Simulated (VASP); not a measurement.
# VF2 (Immm) in VASP: single point with PBEsol

Aim: the single point of VF2 with PBEsol.

All numbers are computed with VASP 6.6.1; they aren't measurements. Logs are shortened: lines on timing, memory, paths and dates and some standing lists are left out, and cuts for length are marked.

**1. The cell of the first run**

Symmetry: Immm, No. 71, orthorhombic system. The conventional cell has a = 3.562 Å, b = 3.634 Å, c = 5.089 Å, α = 90.00°, β = 90.00°, γ = 90.00°. V (site symmetry mmm) has 8 F at 2.19 to 2.22 Å within 2.9 Å. F (site symmetry mm2) has 4 V at 2.19 to 2.22 Å and 6 F at 2.54 Å within 2.9 Å.

**2. Single point, PBEsol, collinear spin, ferromagnetic start**

Input file INCAR:

```
  PREC = Accurate
  ENCUT = 520
  EDIFF = 1E-6
  ISMEAR = 0
  SIGMA = 0.05
  LREAL = False
  LASPH = True
  NELM = 150
  ALGO = Normal
  ISIF = 2
  LWAVE = False
  LCHARG = False
  ISPIN = 2
  MAGMOM = 2.61 0 0
  LORBIT = 11
  LMAXMIX = 4
  GGA = PS
  NBANDS = 24
```

Input file KPOINTS:

```
Automatic mesh
0
Gamma
  10 10 10
```

Input file POSCAR:

```
VF2
1.0
    0.0254443745      2.5444374540      2.5444374540
    2.5444374540      0.0254443745      2.5444374540
    2.5698818285      2.5698818285      0.0000000000
V F
1 2
Direct
    0.0000000000      0.0000000000      0.0000000000
    0.2500000000      0.2500000000      0.2500000000
    0.7500000000      0.7500000000      0.7500000000
```

Potentials or basis: VASP PAW PBE potentials, release 64 (V_sv, F).

Started as:

```console
cat potpaw_PBE.64/V_sv/POTCAR potpaw_PBE.64/F/POTCAR > POTCAR
mpirun -np 1 vasp_std > vasp.out
```

OUTCAR:

```text
PREC = Accurate
   ENCUT = 520
   EDIFF = 1E-6
   ISMEAR = 0
   LREAL = False
   LASPH = True
   NELM = 150
   ISIF = 2
   ISPIN = 2
   LORBIT = 11
   GGA = PS

 ion  position               nearest neighbor table
   1  0.000  0.000  0.000-   3 2.19   3 2.19   2 2.19   2 2.19   3 2.22   2 2.22   3 2.22   2 2.22

   2  0.250  0.250  0.250-   1 2.19   1 2.19   1 2.22   1 2.22
   3  0.750  0.750  0.750-   1 2.19   1 2.19   1 2.22   1 2.22

  LATTYP: Found a body centered orthorhombic cell.
 ALAT       =     3.5623941766
 B/A-ratio  =     1.0202020202
 C/A-ratio  =     1.4284985478

  Lattice vectors:

 A1 = (   2.5444374540,   0.0254443745,  -2.5444374540)
 A2 = (  -2.5444374540,  -0.0254443745,  -2.5444374540)
 A3 = (   0.0254443745,   2.5444374540,   2.5444374540)

Analysis of symmetry for initial positions (statically):
=====================================================================
 Subroutine PRICEL returns:
 Original cell was already a primitive cell.

 Routine SETGRP: Setting up the symmetry group for a
 body centered orthorhombic supercell.

 Subroutine GETGRP returns: Found  8 space group operations
 (whereof  8 operations were pure point group operations)
 out of a pool of  8 trial point group operations.

The static configuration has the point symmetry D_2h.

Analysis of symmetry for dynamics (positions and initial velocities):
=====================================================================
 Subroutine PRICEL returns:
 Original cell was already a primitive cell.

 Routine SETGRP: Setting up the symmetry group for a
 body centered orthorhombic supercell.

 Subroutine GETGRP returns: Found  8 space group operations
 (whereof  8 operations were pure point group operations)
 out of a pool of  8 trial point group operations.

The dynamic configuration has the point symmetry D_2h.

Analysis of structural, dynamic, and magnetic symmetry:
=====================================================================
 Subroutine PRICEL returns:
 Original cell was already a primitive cell.

 Routine SETGRP: Setting up the symmetry group for a
 body centered orthorhombic supercell.

 Subroutine GETGRP returns: Found  8 space group operations
 (whereof  8 operations were pure point group operations)
 out of a pool of  8 trial point group operations.

The overall configuration has the point symmetry D_2h.

 Subroutine INISYM returns: Found  8 space group operations
 (whereof  8 operations are pure point group operations),
 and found     1 'primitive' translations

----------------------------------------------------------------------------------------

                                     Primitive cell

  volume of cell :      32.9429

  direct lattice vectors                    reciprocal lattice vectors
     0.025444374  2.544437454  2.544437454    -0.198492010  0.198492010  0.196507090
     2.544437454  0.025444374  2.544437454     0.198492010 -0.198492010  0.196507090
     2.569881828  2.569881828  0.000000000     0.194561475  0.194561475 -0.196507090

  length of vectors
     3.598467914  3.598467914  3.634361736     0.342656085  0.342656085  0.338117394

  position of ions in fractional coordinates (direct lattice)
     0.000000000  0.000000000  0.000000000
     0.250000000  0.250000000  0.250000000
     0.750000000  0.750000000  0.750000000

  ion indices of the primitive-cell ions
   primitive index   ion index
                 1           1
                 2           2
                 3           3

----------------------------------------------------------------------------------------

 KPOINTS: Automatic mesh

Automatic generation of k-mesh.
 Grid dimensions read from file:
 generate k-points for:   10   10   10

 Generating k-lattice:

  Cartesian coordinates                     Fractional coordinates (reciprocal lattice)
    -0.019849201  0.019849201  0.019650709     0.100000000  0.000000000  0.000000000
     0.019849201 -0.019849201  0.019650709     0.000000000  0.100000000  0.000000000
     0.019456148  0.019456148 -0.019650709    -0.000000000 -0.000000000  0.100000000

  Length of vectors
     0.034265609  0.034265609  0.033811739

  Shift w.r.t. Gamma in fractional coordinates (k-lattice)
     0.000000000  0.000000000  0.000000000

 Subroutine IBZKPT returns following result:
 ===========================================

 Found    171 irreducible k-points:

 Following reciprocal coordinates:
            Coordinates               Weight
  0.000000  0.000000  0.000000      1.000000
  0.100000  0.000000  0.000000      4.000000
  0.200000  0.000000  0.000000      4.000000
  0.300000 -0.000000  0.000000      4.000000
  0.400000  0.000000  0.000000      4.000000
  0.500000 -0.000000  0.000000      2.000000
[... 16 lines left out ...]
  0.300000  0.300000  0.000000      2.000000
  0.400000  0.300000  0.000000      4.000000
 [... further k-points ...]
   k-points           NKPTS =    171   k-points in BZ     NKDIM =    171   number of bands    NBANDS=     24
   number of dos      NEDOS =    301   number of ions     NIONS =      3
   total plane-waves  NPLWV =  21952
   dimension x,y,z NGX =    28 NGY =   28 NGZ =   28
   dimension x,y,z NGXF=    56 NGYF=   56 NGZF=   56
   ions per type =               1   2
   NGX,Y,Z   is equivalent  to a cutoff of  12.94, 12.94, 12.81 a.u.
   NGXF,Y,Z  is equivalent  to a cutoff of  25.87, 25.87, 25.62 a.u.
 SYSTEM =  unknown system
   PREC   = accura    normal or accurate (medium, high low for compatibility)
   ISTART =      0    job   : 0-new  1-cont  2-samecut
   ICHARG =      2    charge: 1-file 2-atom 10-const
   ISPIN  =      2    spin polarized calculation?
   LNONCOLLINEAR =      F non collinear calculations
   LSORBIT =      F    spin-orbit coupling
   LASPH  =      T    aspherical Exc in radial PAW
   ENCUT  =  520.0 eV  38.22 Ry    6.18 a.u.   6.69  6.69  6.76*2*pi/ulx,y,z
   NELM   =    150;   NELMIN=  2; NELMDL= -5     # of ELM steps
   EDIFF  = 0.1E-05   stopping-criterion for ELM
   LREAL  =      F    real-space projection
   EDIFFG = 0.1E-04   stopping-criterion for IOM
   NSW    =      0    number of steps for IOM
   IBRION =     -1    ionic relax: 0-MD 1-quasi-New 2-CG
   NFREE  =      0    steps in history (QN), initial steepest desc. (CG)
   ISIF   =      2    stress and relaxation
   ISYM   =      2    0-nonsym 1-usesym 2-fastsym
   POTIM  = 0.5000    time-step for ionic-motion
   TEBEG  =    0.0;   TEEND  =   0.0 temperature during run
   PSTRESS=    0.0 pullay stress
   NELECT =      27.0000    total number of electrons
   NUPDOWN=      -1.0000    fix difference up-down
   EMIN   =  10.00;   EMAX   =-10.00  energy-range for DOS
   EFERMI =   0.00;   METHOD = LEGACY
   ISMEAR =     0;   SIGMA  =   0.05  broadening in eV -4-tet -1-fermi 0-gaus
   EFERMI_NEDOS =   21; number of points for ismear=-14 and -15
   IALGO  =     38    algorithm
   IMIX   =      4    mixing-type and parameters
     AMIX     =   0.40;   BMIX     =  1.00
     AMIX_MAG =   1.60;   BMIX_MAG =  1.00
  volume/ion in A,a.u.               =      10.98        74.10
  Fermi-wavevector in a.u.,A,eV,Ry     =   1.532059  2.895171 31.935654  2.347204
  Thomas-Fermi vector in A             =   2.639317
   LORBIT       =     11    0 simple, 1 ext, 2 COOP (PROOUT), +10 PAW based schemes
   GGA     = PS    functional components
   LHFCALC =     F    Hartree Fock is set to
   AEXX    =    0.0000 exact exchange contribution
   IVDW    =     0    specifies the selected vdW correction
   LEPSILON=     F    determine dielectric tensor
   LRPA    =     F    only Hartree local field effects (RPA)
 spin polarized calculation
 Gauss-broadening in eV      SIGMA  =   0.05
  energy-cutoff  :      520.00
  volume of cell :       32.94
 maximum number of plane-waves:       906
   NGX = 13   NGY = 13   NGZ = 13

 number of electron      26.9999983 magnetization       3.0000047

 Free energy of the ion-electron system (eV)
  ---------------------------------------------------
  ext. energy  EPLUGINS =         0.00000000
  ---------------------------------------------------
  free energy    TOTEN  =       -20.00590805 eV

  energy without entropy =      -20.00313943  energy(sigma->0) =      -20.00452374

 E-fermi :   7.2574     XC(G=0): -11.2516

 val. band max:        7.2569029897   @ k =   0.5000   0.3000   0.2000
 cond. band min:       7.2637136271   @ k =  -0.2000   0.3000   0.1000
 fundamental gap:      0.0068106374
 Fermi energy:         7.2574451283

 spin component 1

 k-point     1 :       0.0000    0.0000    0.0000
  band No.  band energies     occupation
      1     -58.4236      1.00000
      2     -32.4346      1.00000
      3     -32.4170      1.00000
      4     -32.3974      1.00000
      5     -19.8580      1.00000
      6     -18.3252      1.00000
[... 16 lines left out ...]
     23      23.7254      0.00000
     24      23.7291      0.00000
[... 598 lines left out ...]
      2     -32.4884      1.00000
      3     -32.4545      1.00000
      4     -32.4154      1.00000
      5     -19.2495      1.00000
      6     -18.7598      1.00000
[... 16 lines left out ...]
     23      23.8184      0.00000
     24      24.6962      0.00000

 [... further k-points ...]

 spin component 2

 k-point     1 :       0.0000    0.0000    0.0000
  band No.  band energies     occupation
      1     -55.6980      1.00000
      2     -29.7696      1.00000
      3     -29.7163      1.00000
      4     -29.6566      1.00000
      5     -19.8064      1.00000
      6     -18.3313      1.00000
[... 16 lines left out ...]
     23      24.8302      0.00000
     24      24.8333      0.00000
[... 598 lines left out ...]
      2     -29.8170      1.00000
      3     -29.7902      1.00000
      4     -29.6782      1.00000
      5     -19.1963      1.00000
      6     -18.7478      1.00000
[... 16 lines left out ...]
     23      24.4962      0.00000
     24      25.3226      0.00000

 [... further k-points ...]

------------------------ aborting loop because EDIFF is reached ----------------------------------------

  FORCE on cell =-STRESS in cart. coord.  units (eV):
  Direction    XX          YY          ZZ          XY          YZ          ZX
  --------------------------------------------------------------------------------------
  -------------------------------------------------------------------------------------
  Total        0.0186764      0.0186764      0.0292182      0.1305944      0.0000000      0.0000000
  in kB        0.9083244      0.9083244      1.4210258      6.3514543      0.0000000      0.0000000
  external PRESSURE =       1.0792249 kB  Pullay stress =       0.0000000 kB

 VOLUME and BASIS-vectors are now :
 -----------------------------------------------------------------------------
  energy-cutoff  :      520.00
  volume of cell :       32.94
      direct lattice vectors                 reciprocal lattice vectors
     0.025444374  2.544437454  2.544437454    -0.198492010  0.198492010  0.196507090
     2.544437454  0.025444374  2.544437454     0.198492010 -0.198492010  0.196507090
     2.569881828  2.569881828  0.000000000     0.194561475  0.194561475 -0.196507090

 POSITION                                       TOTAL-FORCE (eV/Angst)
 -----------------------------------------------------------------------------------
      0.00000      0.00000      0.00000         0.000000      0.000000      0.000000
      1.28494      1.28494      1.27222         0.000000      0.000000      0.020239
      3.85482      3.85482      3.81666        -0.000000     -0.000000     -0.020239
 -----------------------------------------------------------------------------------
    total drift:                                0.000000      0.000000      0.000000

  FREE ENERGIE OF THE ION-ELECTRON SYSTEM (eV)
  ---------------------------------------------------
  free  energy   TOTEN  =       -20.0059080486 eV

  energy  without entropy=      -20.0031394341  energy(sigma->0) =      -20.00452374

 total charge

# of ion       s       p       d       tot
------------------------------------------
    1        2.115   6.087   3.083  11.285
    2        1.740   4.349   0.000   6.089
    3        1.740   4.349   0.000   6.089
--------------------------------------------------
tot          5.596  14.785   3.083  23.464

 magnetization (x)

# of ion       s       p       d       tot
------------------------------------------
    1        0.016   0.015   2.697   2.728
    2        0.009  -0.020   0.000  -0.011
    3        0.009  -0.020   0.000  -0.011
--------------------------------------------------
tot          0.034  -0.024   2.697   2.707
```

It took 4.8 min on 1 thread of Intel Xeon Platinum 8259CL at 2.50GHz (Skylake/Cascade Lake), shared host; peak memory 0.32 GiB.

What came out:

```
Free energy                                           : -20.0059 eV
Pressure                                              : 0.1 GPa
Largest force                                         : 0.020 eV/Å
Band gap on the k mesh                                : zero (filled and empty bands overlap)
Net moment                                            : 3.00 μB per cell
Site moments                                          : V +2.73; F -0.01 μB
Valence electrons inside the program's atomic spheres : V 11.29; F 6.09
```

Forces in eV/Å, atoms in the order of the input:
```
V    0.000  0.000  0.000
F    0.000  0.000  0.020
F    0.000  0.000 -0.020
```

Caveat: the PAW data sets were made with another functional, which shifts forces and pressure a little; semilocal functionals often make such compounds metallic where correlation or magnetic order opens a gap, which also shifts bond lengths.
